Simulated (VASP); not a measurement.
Computed with PBEsol GGA, VASP's PBE PAW potentials (set 64) (plane waves; VASP).

VASP ran on this input.

KPOINTS:
```
Regular mesh
0
G
6 6 4
0 0 0
```

**POSCAR**
```
Si
1
    3.9308441460     0.0000000000     0.0000000000
    0.0000000000     3.9308441460     0.0000000000
    0.0000000000     0.0000000000     5.3283813201
Si
4
Direct
  0.0000000000   0.0000000000   0.0000000000
  0.5000000000   0.0000000000   0.2500000000
  0.5000000000   0.5000000000   0.5000000000
  0.0000000000   0.5000000000   0.7500000000
```

### INCAR
```
ALGO=Normal
EDIFF=1E-6
EDIFFG=-0.01
ENCUT=500
GGA=PS
IBRION=2
ISIF=3
ISMEAR=0
LASPH=.True.
LATTICE_CONSTRAINTS=.FALSE. .FALSE. .TRUE.
LCHARG=.False.
LREAL=.False.
LWAVE=.False.
NELM=100
NSW=30
PREC=Accurate
SIGMA=0.05
SYSTEM=Si
```

POTCAR, in this order: Si (PBE.64 set). Program: vasp_std.

What VASP printed:

**OUTCAR**
```
 ion  position               nearest neighbor table
   1  0.000  0.000  0.000-   2 2.37   4 2.37   4 2.37   2 2.37
   2  0.500  0.000  0.250-   1 2.37   3 2.37   3 2.37   1 2.37
   3  0.500  0.500  0.500-   2 2.37   4 2.37   2 2.37   4 2.37
   4  0.000  0.500  0.750-   1 2.37   3 2.37   1 2.37   3 2.37
  LATTYP: Found a simple tetragonal cell.
 ALAT       =     3.9308441460
 C/A-ratio  =     1.3555310570
 Subroutine PRICEL returns following result:
  LATTYP: Found a body centered tetragonal cell.
 ALAT       =     3.9308441460
 C/A-ratio  =     1.3555310570
 Subroutine GETGRP returns: Found 16 space group operations
The static configuration has the point symmetry D_2d.
 The point group associated with its full space group is D_4h.
The dynamic configuration has the point symmetry D_2d.
 Subroutine INISYM returns: Found 16 space group operations
 Subroutine IBZKPT returns following result:
 Found     30 irreducible k-points:

 Following reciprocal coordinates:
            Coordinates               Weight
  0.000000  0.000000  0.000000      1.000000
  0.166667  0.000000  0.000000      4.000000
  0.333333  0.000000  0.000000      4.000000
  0.500000  0.000000  0.000000      2.000000
  0.166667  0.166667  0.000000      4.000000
  0.333333  0.166667  0.000000      8.000000
  0.500000  0.166667  0.000000      4.000000
  0.333333  0.333333  0.000000      4.000000
  0.500000  0.333333  0.000000      4.000000
  0.500000  0.500000  0.000000      1.000000
  0.000000  0.000000  0.250000      2.000000
  0.166667  0.000000  0.250000      8.000000
  0.333333  0.000000  0.250000      8.000000
  0.500000  0.000000  0.250000      4.000000
  0.166667  0.166667  0.250000      8.000000
  0.333333  0.166667  0.250000     16.000000
  0.500000  0.166667  0.250000      8.000000
  0.333333  0.333333  0.250000      8.000000
...
```

### OSZICAR
```
       N       E                     dE             d eps       ncg     rms          rms(c)
DAV:   1     0.275818071971E+02    0.27582E+02   -0.58317E+03   720   0.102E+03
DAV:   2    -0.213542959190E+02   -0.48936E+02   -0.45341E+02   992   0.137E+02
DAV:   3    -0.233120639132E+02   -0.19578E+01   -0.19402E+01   880   0.273E+01
DAV:   4    -0.233462172807E+02   -0.34153E-01   -0.34053E-01   936   0.438E+00
DAV:   5    -0.233469094925E+02   -0.69221E-03   -0.69205E-03   864   0.568E-01    0.677E+00
DAV:   6    -0.230619663185E+02    0.28494E+00   -0.13194E-01   808   0.200E+00    0.407E+00
DAV:   7    -0.229298832169E+02    0.13208E+00   -0.25924E-01   812   0.286E+00    0.228E-01
DAV:   8    -0.229310027477E+02   -0.11195E-02   -0.14279E-02   852   0.805E-01    0.920E-02
DAV:   9    -0.229311093862E+02   -0.10664E-03   -0.53805E-04   868   0.157E-01    0.816E-02
DAV:  10    -0.229311532039E+02   -0.43818E-04   -0.12827E-04   820   0.717E-02    0.354E-02
DAV:  11    -0.229311537296E+02   -0.52575E-06   -0.26651E-06   808   0.120E-02
   1 F= -.22931154E+02 E0= -.22931070E+02  d E =-.229312E+02
```

OUTCAR:
```
------------------------ aborting loop because EDIFF is reached ----------------------------------------
  FORCE on cell =-STRESS in cart. coord.  units (eV):
  Direction    XX          YY          ZZ          XY          YZ          ZX
  --------------------------------------------------------------------------------------
  Total       -1.7401246     -1.7401246      0.0124592      0.0000000      0.0000000      0.0000000
  in kB      -33.8628863    -33.8628863      0.2424557      0.0000000      0.0000000      0.0000000
  external PRESSURE =     -22.4944390 kB  Pullay stress =       0.0000000 kB
  volume of cell :       82.33
      direct lattice vectors                 reciprocal lattice vectors
     3.930844146  0.000000000  0.000000000     0.254398283  0.000000000  0.000000000
     0.000000000  3.930844146  0.000000000     0.000000000  0.254398283  0.000000000
     0.000000000  0.000000000  5.328381320     0.000000000  0.000000000  0.187674256
 POSITION                                       TOTAL-FORCE (eV/Angst)
 -----------------------------------------------------------------------------------
      0.00000      0.00000      0.00000        -0.000000      0.000000      0.000000
      1.96542      0.00000      1.33210        -0.000000      0.000000      0.000000
      1.96542      1.96542      2.66419         0.000000     -0.000000      0.000000
      0.00000      1.96542      3.99629         0.000000     -0.000000     -0.000000
 -----------------------------------------------------------------------------------
    total drift:                                0.000000     -0.000000     -0.000000
  FREE ENERGIE OF THE ION-ELECTRON SYSTEM (eV)
  ---------------------------------------------------
  free  energy   TOTEN  =       -22.9311537296 eV

  energy  without entropy=      -22.9309861722  energy(sigma->0) =      -22.93106995

 reached required accuracy - stopping structural energy minimisation
```
(Selected blocks of OUTCAR.)

The compound is Si in the diamond structure. This cell is a film held at an in-plane strain of +2 % and +2 %.
